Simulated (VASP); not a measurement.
All values below come from vdW-DF-cx, VASP's PBE PAW potentials (set 64) (plane waves; VASP).

VASP input:

**POSCAR**
```
Sc
1
    1.6403536951    -2.8411758581    -0.0000000000
    1.6403536951     2.8411758581    -0.0000000000
    0.0000000000     0.0000000000     5.0879145788
Sc
2
Direct
  0.3333330000   0.6666670000   0.2500000000
  0.6666670000   0.3333330000   0.7500000000
```

### INCAR
```
SYSTEM = Sc
PREC = Accurate
ENCUT = 520
EDIFF = 1E-7
NELM = 100
ALGO = Normal
LREAL = .FALSE.
LASPH = .TRUE.
ISMEAR = 0
SIGMA = 0.05
GGA = CX
LUSE_VDW = .TRUE.
AGGAC = 0.0
LMAXMIX = 4
LWAVE = .FALSE.
LCHARG = .FALSE.
LORBIT = 11
ICHARG = 11
```

### KPOINTS
```
k-points along high-symmetry lines
10
Line-mode
Reciprocal
  0.000000   0.000000   0.000000 ! GAMMA
  0.000000   0.500000   0.000000 ! M

  0.000000   0.500000   0.000000 ! M
 -0.333333   0.666667   0.000000 ! K

 -0.333333   0.666667   0.000000 ! K
  0.000000   0.000000   0.000000 ! GAMMA

  0.000000   0.000000   0.000000 ! GAMMA
  0.000000   0.000000   0.500000 ! A

  0.000000   0.000000   0.500000 ! A
  0.000000   0.500000   0.500000 ! L

  0.000000   0.500000   0.500000 ! L
 -0.333333   0.666667   0.500000 ! H

 -0.333333   0.666667   0.500000 ! H
  0.000000   0.000000   0.500000 ! A

  0.000000   0.500000   0.500000 ! L
  0.000000   0.500000   0.000000 ! M

 -0.333333   0.666667   0.500000 ! H
 -0.333333   0.666667   0.000000 ! K
```

POTCAR, in this order: Sc_sv (PBE.64 set). Program: vasp_std. Read from the step before: CHGCAR.

What VASP printed:

OSZICAR:
```
       N       E                     dE             d eps       ncg     rms          rms(c)
DAV:   1     0.398535075800E+03    0.39854E+03   -0.11406E+04  2700   0.160E+03
DAV:   2     0.143421070715E+02   -0.38419E+03   -0.37891E+03  3579   0.663E+02
DAV:   3    -0.695070123714E+01   -0.21293E+02   -0.20386E+02  4403   0.183E+02
DAV:   4    -0.767479388033E+01   -0.72409E+00   -0.60086E+00  4071   0.243E+01
DAV:   5    -0.768841563545E+01   -0.13622E-01   -0.13608E-01  4456   0.341E+00
DAV:   6    -0.768857133848E+01   -0.15570E-03   -0.15570E-03  4162   0.385E-01
DAV:   7    -0.768857576482E+01   -0.44263E-05   -0.44260E-05  4428   0.627E-02
DAV:   8    -0.768857587753E+01   -0.11272E-06   -0.11231E-06  4239   0.104E-02
DAV:   9    -0.768857588074E+01   -0.32041E-08   -0.37874E-08  3015   0.220E-03
   1 F= -.76885759E+01 E0= -.76858128E+01  d E =-.552613E-02
```

OUTCAR:
```
 val. band max:        3.8707483632   @ k =  -0.2963   0.5926   0.5000

 cond. band min:       3.8935162231   @ k =   0.0000   0.5000   0.4444



 k-point     1 :       0.0000    0.0000    0.0000
  band No.  band energies     occupation
      1     -45.3149      2.00000
      2     -45.2283      2.00000
      3     -24.2931      2.00000
      4     -23.9022      2.00000
      5     -23.9022      2.00000
      6     -23.8248      2.00000
      7     -23.8248      2.00000
      8     -23.7893      2.00000
      9      -1.3725      2.00000
     10       2.1337      2.00000
     11       4.5669      0.00000
     12       5.4417      0.00000
     13       5.4417      0.00000
     14       5.7450      0.00000
     15       5.9237      0.00000

 k-point     2 :       0.0000    0.0556    0.0000
  band No.  band energies     occupation
      1     -45.3132      2.00000
      2     -45.2277      2.00000
      3     -24.2884      2.00000
      4     -23.9110      2.00000
      5     -23.9053      2.00000
      6     -23.8342      2.00000
      7     -23.8259      2.00000
      8     -23.7915      2.00000
      9      -1.3029      2.00000
     10       2.1914      2.00000
     11       4.4952      0.00000
     12       5.2989      0.00000
     13       5.4929      0.00000
     14       5.8450      0.00000
     15       5.8856      0.00000

 k-point     3 :       0.0000    0.1111    0.0000
  band No.  band energies     occupation
      1     -45.3081      2.00000
      2     -45.2262      2.00000
      3     -24.2747      2.00000
      4     -23.9363      2.00000
      5     -23.9141      2.00000
      6     -23.8607      2.00000
      7     -23.8291      2.00000
      8     -23.7982      2.00000
      9      -1.0970      2.00000
     10       2.3564      2.00000
     11       4.3073      0.00000
     12       5.0265      0.00000
     13       5.6443      0.00000
     14       5.7516      0.00000
     15       6.0169      0.00000

...
```

The density is held fixed in this step, so its total energy and stress have no physical meaning. Sc is a metal: the "val. band max" and "cond. band min" are only the levels next to the Fermi level at the k-points sampled along the path, and the space between them is no band gap.

The compound is Sc in the hcp structure. It was relaxed first, which changed the volume by -5 %.
